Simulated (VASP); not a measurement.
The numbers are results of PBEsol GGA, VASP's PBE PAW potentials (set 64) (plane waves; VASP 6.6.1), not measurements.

A VASP calculation is set up with these files.

File POSCAR:
```
YB2
1.0
  3.2705269706   0.0000000000   0.0000000000
 -1.6352634853   2.8323591546   0.0000000000
  0.0000000000   0.0000000000   3.8269154400
Y B
1 2
Cartesian
  0.0000000000   0.0000000000   0.0000000000
 -0.0000016353   1.8882403805   1.9134577200
  1.6352651206   0.9441187741   1.9134577200
```

### INCAR
```
! general
SYSTEM  = YB2
PREC    = Accurate
ENCUT   = 520   ! plane-wave cut-off (eV)
LREAL   = .FALSE.   ! projection in real space or not
LASPH   = .TRUE.
ICHARG  = 11   ! fixed density

! electronic loop
EDIFF   = 1E-7   ! SCF stop (eV)
NELM    = 100   ! most electronic steps
ALGO    = Normal   ! blocked Davidson
LMAXMIX = 4   ! l cut-off of mixed one-centre charges

! smearing
ISMEAR  = 0
SIGMA   = 0.05   ! width (eV)

! functional
GGA     = PS   ! PBEsol

! output
LWAVE   = .FALSE.
LCHARG  = .FALSE.
LORBIT  = 11   ! lm-projected
```

### KPOINTS
```
k-points along high-symmetry lines
10
Line-mode
Reciprocal
  0.000000   0.000000   0.000000 ! GAMMA
  0.500000   0.000000   0.000000 ! M

  0.500000   0.000000   0.000000 ! M
  0.333333   0.333333   0.000000 ! K

  0.333333   0.333333   0.000000 ! K
  0.000000   0.000000   0.000000 ! GAMMA

  0.000000   0.000000   0.000000 ! GAMMA
  0.000000   0.000000   0.500000 ! A

  0.000000   0.000000   0.500000 ! A
  0.500000   0.000000   0.500000 ! L

  0.500000   0.000000   0.500000 ! L
  0.333333   0.333333   0.500000 ! H

  0.333333   0.333333   0.500000 ! H
  0.000000   0.000000   0.500000 ! A

  0.500000   0.000000   0.500000 ! L
  0.500000   0.000000   0.000000 ! M

  0.333333   0.333333   0.500000 ! H
  0.333333   0.333333   0.000000 ! K
```

POTCAR, in this order: Y_sv B (PBE.64 set). Program: vasp_std. Read from the step before: CHGCAR.

Output of the run:

File OSZICAR:
```
       N       E                     dE             d eps       ncg     rms          rms(c)
DAV:   1     0.428518875404E+02    0.42852E+02   -0.86456E+03  2176   0.134E+03
DAV:   2    -0.193853501880E+02   -0.62237E+02   -0.58837E+02  2600   0.249E+02
DAV:   3    -0.220863982982E+02   -0.27010E+01   -0.26351E+01  3168   0.386E+01
DAV:   4    -0.221618999436E+02   -0.75502E-01   -0.75422E-01  2916   0.592E+00
DAV:   5    -0.221631696103E+02   -0.12697E-02   -0.12681E-02  3100   0.657E-01
DAV:   6    -0.221631894556E+02   -0.19845E-04   -0.19844E-04  2960   0.679E-02
DAV:   7    -0.221631901139E+02   -0.65824E-06   -0.65825E-06  2828   0.817E-03
DAV:   8    -0.221631901409E+02   -0.27044E-07   -0.26921E-07  2096   0.124E-03
   1 F= -.22163190E+02 E0= -.22162759E+02  d E =-.862020E-03
```

**OUTCAR**
```
 val. band max:        5.0225451372   @ k =   0.4630   0.0741   0.0000

 cond. band min:       5.0954741871   @ k =   0.0000   0.0000   0.3333



 k-point     1 :       0.0000    0.0000    0.0000
  band No.  band energies     occupation
      1     -35.8582      2.00000
      2     -16.0415      2.00000
      3     -15.4582      2.00000
      4     -15.4582      2.00000
      5      -5.6777      2.00000
      6       3.8990      2.00000
      7       4.3689      2.00000
      8       4.3955      2.00000
      9       4.3955      2.00000
     10      10.5747      0.00000
     11      10.5774      0.00000
     12      10.5814      0.00000

 k-point     2 :       0.0556    0.0000    0.0000
  band No.  band energies     occupation
      1     -35.8538      2.00000
      2     -16.0345      2.00000
      3     -15.4978      2.00000
      4     -15.4664      2.00000
      5      -5.6165      2.00000
      6       3.8551      2.00000
      7       4.1842      2.00000
      8       4.3791      2.00000
      9       4.4443      2.00000
     10      10.0762      0.00000
     11      10.3462      0.00000
     12      10.9618      0.00000

 k-point     3 :       0.1111    0.0000    0.0000
  band No.  band energies     occupation
      1     -35.8412      2.00000
      2     -16.0145      2.00000
      3     -15.6100      2.00000
      4     -15.4897      2.00000
      5      -5.4371      2.00000
      6       3.6384      2.00000
      7       3.7344      2.00000
      8       4.3260      2.00000
      9       4.6515      2.00000
     10       9.4093      0.00000
     11      10.1265      0.00000
     12      10.7905      0.00000

 k-point     4 :       0.1667    0.0000    0.0000
  band No.  band energies     occupation
      1     -35.8217      2.00000
      2     -15.9836      2.00000
      3     -15.7770      2.00000
      4     -15.5251      2.00000
      5      -5.1502      2.00000
      6       2.9117      2.00000
      7       3.5638      2.00000
...
```

The density is held fixed in this step, so its total energy and stress have no physical meaning.

The structure comes from a computed database's YB2 entry (P6/mmm); how it stands against other phases isn't given here. It was relaxed first. The electron count is odd and the run is not spin-polarised, which forces a metal.
